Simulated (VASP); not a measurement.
Level of theory: PBE GGA, VASP's PBE PAW potentials (set 64) (plane waves; VASP 6.6.1).

A VASP calculation is set up with these files.

File POSCAR:
```
MnAs
1
    1.8256037492    -3.1620379738     0.0000000000
    1.8256037492     3.1620379738     0.0000000000
    0.0000000000     0.0000000000     5.5007743427
Mn As
2 2
Direct
  0.0000000000   0.0000000000   0.5000000000
  0.0000000000   0.0000000000   0.0000000000
  0.3333330000   0.6666670000   0.2500000000
  0.6666670000   0.3333330000   0.7500000000
```

**KPOINTS**
```
Automatic mesh
0
G
  11 11 6
0 0 0
```

### INCAR
```
# general
SYSTEM   =  MnAs
PREC     =  Accurate
ENCUT    =  520   # plane-wave cut-off (eV)
LREAL    =  .False.   # projection in real space or not
LASPH    =  .True.

# electronic loop
EDIFF    =  1E-7   # SCF stop (eV)
NELM     =  100
ALGO     =  Normal   # blocked Davidson
LMAXMIX  =  4   # l cut-off of mixed one-centre charges

# smearing
ISMEAR   =  -5   # tetrahedra, Bloechl

# functional
GGA      =  PE   # PBE

# spin
ISPIN    =  2
MAGMOM   =  2.9 2.9 -0.1 -0.1

# ions
ISIF     =  2   # forces and stress, cell fixed

# output
LWAVE    =  .False.
LCHARG   =  .True.
LORBIT   =  11   # lm-projected
NEDOS    =  601   # DOS grid

# other
LEFG     =  .True.
```

POTCAR, in this order: Mn_pv As (PBE.64 set). Program: vasp_std.

Output

OSZICAR:
```
       N       E                     dE             d eps       ncg     rms          rms(c)
DAV:   1     0.345284292936E+03    0.34528E+03   -0.19753E+04  6664   0.155E+03
DAV:   2    -0.100335538269E+02   -0.35532E+03   -0.34314E+03  6441   0.435E+02
DAV:   3    -0.304955781953E+02   -0.20462E+02   -0.19859E+02  7922   0.109E+02
DAV:   4    -0.309601739137E+02   -0.46460E+00   -0.46179E+00  6881   0.154E+01
DAV:   5    -0.309663250217E+02   -0.61511E-02   -0.61321E-02  7418   0.210E+00    0.178E+01
DAV:   6    -0.321315733612E+02   -0.11652E+01   -0.42446E+01  6739   0.662E+01    0.214E+01
DAV:   7    -0.281774698806E+02    0.39541E+01   -0.17011E+01  6527   0.460E+01    0.527E+00
DAV:   8    -0.282771786097E+02   -0.99709E-01   -0.11093E+00  6593   0.566E+00    0.295E+00
DAV:   9    -0.282723723322E+02    0.48063E-02   -0.20043E-01  6768   0.362E+00    0.114E+00
DAV:  10    -0.282741946356E+02   -0.18223E-02   -0.20388E-02  6813   0.104E+00    0.617E-01
DAV:  11    -0.282743505056E+02   -0.15587E-03   -0.45751E-03  7015   0.603E-01    0.193E-01
DAV:  12    -0.282742664768E+02    0.84029E-04   -0.58418E-04  7914   0.202E-01    0.578E-02
DAV:  13    -0.282741694625E+02    0.97014E-04   -0.77404E-05  7145   0.608E-02    0.244E-02
DAV:  14    -0.282741679491E+02    0.15133E-05   -0.15145E-05  7026   0.313E-02    0.815E-03
DAV:  15    -0.282741729717E+02   -0.50225E-05   -0.14648E-06  6704   0.844E-03    0.350E-03
DAV:  16    -0.282741732776E+02   -0.30596E-06   -0.20750E-07  5156   0.331E-03    0.151E-03
DAV:  17    -0.282741725704E+02    0.70724E-06   -0.41650E-08  3307   0.142E-03    0.570E-04
DAV:  18    -0.282741728778E+02   -0.30738E-06   -0.95601E-09  3260   0.837E-04    0.247E-04
DAV:  19    -0.282741729863E+02   -0.10851E-06   -0.21896E-09  3254   0.354E-04    0.750E-05
DAV:  20    -0.282741729652E+02    0.21033E-07   -0.29620E-10  3253   0.144E-04
   1 F= -.28274173E+02 E0= -.28274173E+02  d E =0.000000E+00  mag=     5.6039
```

OUTCAR:
```
------------------------ aborting loop because EDIFF is reached ----------------------------------------
  FORCE on cell =-STRESS in cart. coord.  units (eV):
  Direction    XX          YY          ZZ          XY          YZ          ZX
  --------------------------------------------------------------------------------------
  Total       -0.0153457     -0.0153457      0.0215643      0.0000000     -0.0000000     -0.0000000
  in kB       -0.3871420     -0.3871419      0.5440235      0.0000000     -0.0000000     -0.0000000
  external PRESSURE =      -0.0767535 kB  Pullay stress =       0.0000000 kB
  volume of cell :       63.51
      direct lattice vectors                 reciprocal lattice vectors
     1.825603749 -3.162037974  0.000000000     0.273881997 -0.158125868  0.000000000
     1.825603749  3.162037974  0.000000000     0.273881997  0.158125868  0.000000000
     0.000000000  0.000000000  5.500774343     0.000000000  0.000000000  0.181792587
 POSITION                                       TOTAL-FORCE (eV/Angst)
 -----------------------------------------------------------------------------------
      0.00000      0.00000      2.75039         0.000000      0.000000      0.000000
      0.00000      0.00000      0.00000         0.000000     -0.000000      0.000000
      1.82560      1.05401      1.37519         0.000000      0.000000      0.000000
      1.82560     -1.05401      4.12558        -0.000000     -0.000000      0.000000
 -----------------------------------------------------------------------------------
    total drift:                                0.000000      0.000000      0.000000
  FREE ENERGIE OF THE ION-ELECTRON SYSTEM (eV)
  ---------------------------------------------------
  free  energy   TOTEN  =       -28.2741729652 eV

  energy  without entropy=      -28.2741729652  energy(sigma->0) =      -28.27417297

 total charge

# of ion       s       p       d       tot
------------------------------------------
    1        0.293   6.268   5.119  11.680
    2        0.293   6.268   5.119  11.680
    3        1.215   1.537   0.062   2.814
    4        1.215   1.537   0.062   2.814
--------------------------------------------------
tot          3.017  15.609  10.362  28.988

 magnetization (x)

# of ion       s       p       d       tot
------------------------------------------
    1        0.031   0.024   2.820   2.876
    2        0.031   0.024   2.820   2.876
    3        0.000  -0.125   0.007  -0.118
    4        0.000  -0.125   0.007  -0.118
--------------------------------------------------
tot          0.063  -0.203   5.655   5.514

 Electric field gradients after diagonalization (V/A^2)
 (convention: |V_zz| > |V_xx| > |V_yy|)
----------------------------------------------------------------------
 ion       V_xx      V_yy      V_zz     asymmetry (V_yy - V_xx)/ V_zz
----------------------------------------------------------------------
   1      23.046    23.030   -46.076       0.000
   2      23.046    23.030   -46.076       0.000
   3      -8.556    -8.555    17.111       0.000
   4      -8.556    -8.555    17.111       0.000
```
(Selected blocks of OUTCAR.)

OUTCAR:
```
 val. band max:        7.6529051861   @ k =   0.3636   0.0909   0.5000

 cond. band min:       7.4566958380   @ k =   0.1818   0.1818   0.3333


 Fermi energy:         7.4918849187

 spin component 1

 k-point     1 :       0.0000    0.0000    0.0000
  band No.  band energies     occupation
      1     -42.2431      1.00000
      2     -42.2430      1.00000
      3     -42.2289      1.00000
      4     -42.2289      1.00000
      5     -42.0485      1.00000
      6     -41.9075      1.00000
      7      -6.0955      1.00000
      8      -3.2047      1.00000
      9       0.7641      1.00000
     10       3.1751      1.00000
     11       3.1751      1.00000
     12       4.0321      1.00000
     13       4.6037      1.00000
     14       4.6037      1.00000
     15       4.8893      1.00000
     16       4.8893      1.00000
     17       5.9301      1.00000
     18       5.9302      1.00000
     19       7.4577      1.00000
     20       8.1147      0.00000
     21       8.1147      0.00000
     22       9.3014      0.00000
     23      10.7150      0.00000
     24      10.7151      0.00000
     25      11.3962      0.00000

 k-point     2 :       0.0909    0.0000    0.0000
  band No.  band energies     occupation
      1     -42.2438      1.00000
      2     -42.2432      1.00000
      3     -42.2295      1.00000
      4     -42.2290      1.00000
      5     -42.0483      1.00000
      6     -41.9074      1.00000
      7      -5.9888      1.00000
      8      -3.1906      1.00000
      9       0.8910      1.00000
     10       3.1502      1.00000
     11       3.2061      1.00000
     12       4.0046      1.00000
     13       4.5021      1.00000
     14       4.5515      1.00000
     15       4.7822      1.00000
     16       4.9310      1.00000
     17       5.8828      1.00000
     18       5.9264      1.00000
     19       7.4313      1.00000
     20       7.5134      0.36754
     21       7.9456     -0.00149
...
```

For a metal the tetrahedron method with Blöchl corrections gives inexact stress and forces.

The compound is MnAs in the NiAs type structure. It was relaxed first, which changed the volume by -7 %.
